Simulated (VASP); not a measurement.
WSe2 (2H layered) is relaxed at rising pressure, each step from the one before. Symmetry mostly holds the structure type, and other phases were not tried. The mesh and smearing change at 45 GPa, which can leave a small step in the series.

Given:

```xyz
6
Lattice="1.6375 -2.8362 0.0000 1.6375 2.8362 0.0000 0.0000 0.0000 13.1984" Properties=species:S:1:pos:R:3 pbc="T T T"
W      1.6375     0.9454     3.2996
W      1.6375    -0.9454     9.8988
Se     1.6375     0.9454    11.5748
Se     1.6375    -0.9454     4.9756
Se     1.6375    -0.9454     1.6236
Se     1.6375     0.9454     8.2227
```

The numbers are results of PBEsol GGA, VASP's PBE PAW potentials (set 64) (plane waves; VASP), not measurements. Run with 500 eV cut-off, 8×8×2 Γ-centred mesh, Gaussian smearing of 0.050 eV (at 45 GPa a 12×12×3 mesh and first-order Methfessel–Paxton smearing of 0.1 eV), potentials W_sv Se.

Without a dispersion term in the relaxation, distances and binding between the weakly bound layers, chains or molecules are unreliable, and so is what depends on them.

| P (GPa) | V (Å³/atom) | H − H(0) (eV/atom) | space group | k-mesh |
|---|---|---|---|---|
| 0 | 20.43 | 0.000 | P6_3/mmc | 8×8×2 |
| 5 | ___ | ___ | P6_3/mmc | 8×8×2 |
| 10 | 17.66 | 1.168 | P6_3/mmc | 8×8×2 |
| 20 | 16.48 | 2.232 | P6_3/mmc | 8×8×2 |
| 30 | 15.65 | 3.234 | P6_3/mmc | 8×8×2 |
| 45 | ___ | ___ | P6_3/mmc | 12×12×3 |

Task: Complete the blanks.

Result: 
- 45, V (Å³/atom): 14.70
- 45, H − H(0) (eV/atom): 4.651
- 5, V (Å³/atom): 18.54
- 5, H − H(0) (eV/atom): 0.603

Pressures at which the relaxation failed are left out.

The compound is WSe2 in the 2H layered structure.
